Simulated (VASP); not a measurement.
Consider the following.

```xyz
5
Lattice="4.0130 0.0000 0.0000 0.0000 4.0130 0.0000 0.0000 0.0000 4.1103" Properties=species:S:1:pos:R:3 pbc="T T T"
K      2.0065     2.0065     2.0549
Nb     0.0000     0.0000     0.0613
O      2.0065     0.0000     4.0040
O      0.0000     2.0065     4.0040
O      0.0000     0.0000     1.9386
```

Computed with PBE GGA, VASP's PBE PAW potentials (set 64) (plane waves; VASP). Numerical set-up: 520 eV cut-off, 4×4×4 Monkhorst-Pack mesh, Gaussian smearing of 0.050 eV, potentials K_sv Nb_sv O.

What does the run give for the energy per atom (σ→0), largest force?

```json
{
  "energy per atom (σ→0)": "-7.777 eV/atom",
  "largest_force": "0.349 eV/Å"
}
```

The structure comes from a computed database's KNbO3 entry (P4mm); how it stands against other phases isn't given here. The cell was not relaxed at this level. The run is one of a series of settings (KPOINTS 4×4×4 Monkhorst-Pack mesh against the base run), some of them coarse on purpose.
